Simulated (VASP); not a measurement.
All values below come from PBE GGA, VASP's PBE PAW potentials (set 64) (plane waves; VASP).

A VASP calculation is set up with these files.

**KPOINTS**
```
Regular mesh
0
gamma
  1 1 1
0 0 0
```

### POSCAR
```
Mg26S27
1
    0.0000000000     8.5379150268     8.5379150268
    8.5379150268     0.0000000000     8.5379150268
    8.5379150268     8.5379150268     0.0000000000
Mg S
26 27
Direct
  0.0000000000   0.0000000000   0.0000000000
  0.0000000000   0.0000000000   0.3333330000
  0.0000000000   0.0000000000   0.6666670000
  0.0000000000   0.3333330000   0.0000000000
  0.0000000000   0.3333330000   0.3333330000
  0.0000000000   0.3333330000   0.6666670000
  0.0000000000   0.6666670000   0.0000000000
  0.0000000000   0.6666670000   0.3333330000
  0.0000000000   0.6666670000   0.6666670000
  0.3333330000   0.0000000000   0.0000000000
  0.3333330000   0.0000000000   0.3333330000
  0.3333330000   0.0000000000   0.6666670000
  0.3333330000   0.3333330000   0.0000000000
  0.3333330000   0.3333330000   0.3333330000
  0.3333330000   0.6666670000   0.0000000000
  0.3333330000   0.6666670000   0.3333330000
  0.3333330000   0.6666670000   0.6666670000
  0.6666670000   0.0000000000   0.0000000000
  0.6666670000   0.0000000000   0.3333330000
  0.6666670000   0.0000000000   0.6666670000
  0.6666670000   0.3333330000   0.0000000000
  0.6666670000   0.3333330000   0.3333330000
  0.6666670000   0.3333330000   0.6666670000
  0.6666670000   0.6666670000   0.0000000000
  0.6666670000   0.6666670000   0.3333330000
  0.6666670000   0.6666670000   0.6666670000
  0.2500000000   0.2500000000   0.2500000000
  0.2473330000   0.2498430000   0.5817000000
  0.2500480000   0.2460380000   0.9212960000
  0.2500000000   0.5833330000   0.2500000000
  0.2486110000   0.5815330000   0.5893930000
  0.2500000000   0.5833330000   0.9166670000
  0.2500000000   0.9166670000   0.2500000000
  0.2500000000   0.9166670000   0.5833330000
  0.2500000000   0.9166670000   0.9166670000
  0.5833330000   0.2500000000   0.2500000000
  0.5820030000   0.2459500000   0.5830240000
  0.5833330000   0.2500000000   0.9166670000
  0.5833330000   0.5833330000   0.2500000000
  0.5833330000   0.5833330000   0.5833330000
  0.5833330000   0.5833330000   0.9166670000
  0.5833330000   0.9166670000   0.2500000000
  0.5833330000   0.9166670000   0.5833330000
  0.5833330000   0.9166670000   0.9166670000
  0.9166670000   0.2500000000   0.2500000000
  0.9166670000   0.2500000000   0.5833330000
  0.9166670000   0.2500000000   0.9166670000
  0.9166670000   0.5833330000   0.2500000000
  0.9166670000   0.5833330000   0.5833330000
  0.9166670000   0.5833330000   0.9166670000
  0.9166670000   0.9166670000   0.2500000000
  0.9166670000   0.9166670000   0.5833330000
  0.9166670000   0.9166670000   0.9166670000
```

**INCAR**
```
SYSTEM=Mg26S27
PREC=Normal; ENCUT=400; LREAL=Auto
LASPH=.TRUE.; ISYM=0
EDIFF=1E-5; NELM=100; NELMIN=4
ALGO=Fast
ISMEAR=0; SIGMA=0.05
GGA=PE
IBRION=2; NSW=60; ISIF=2
EDIFFG=-0.03
LWAVE=.FALSE.; LCHARG=.FALSE.
```

POTCAR, in this order: Mg S (PBE.64 set). Program: vasp_gam.

The supercell is sampled at Γ alone, which is coarse: total energies, pressure and levels can be off, energies of defects by several tenths of an eV.

Task: What does the run give for the energy per atom (σ→0)?

Result: 
```yaml
energy per atom (σ→0): -398.4 kJ/mol of atoms
```

File OSZICAR:
```
...
RMM:   3    -0.218865388431E+03    0.55676E-02   -0.37033E-03   269   0.141E-01    0.340E-01
RMM:   4    -0.218865366718E+03    0.21713E-04   -0.69576E-04   268   0.645E-02    0.351E-01
RMM:   5    -0.218864689224E+03    0.67749E-03   -0.17871E-04   271   0.311E-02    0.117E-01
RMM:   6    -0.218864610946E+03    0.78278E-04   -0.21917E-04   269   0.248E-02    0.567E-02
RMM:   7    -0.218864665594E+03   -0.54648E-04   -0.92213E-05   243   0.169E-02    0.102E-01
RMM:   8    -0.218864611577E+03    0.54017E-04   -0.30655E-05   193   0.106E-02    0.217E-02
RMM:   9    -0.218864609978E+03    0.15990E-05   -0.15016E-05   163   0.686E-03
  12 F= -.21886461E+03 E0= -.21882605E+03  d E =-.146126E-02
```

The cell is a supercell with a defect, built from a database entry that may be metastable or hypothetical: vac_Mg. The run is not spin-polarised, so no state with unpaired spins was tried.
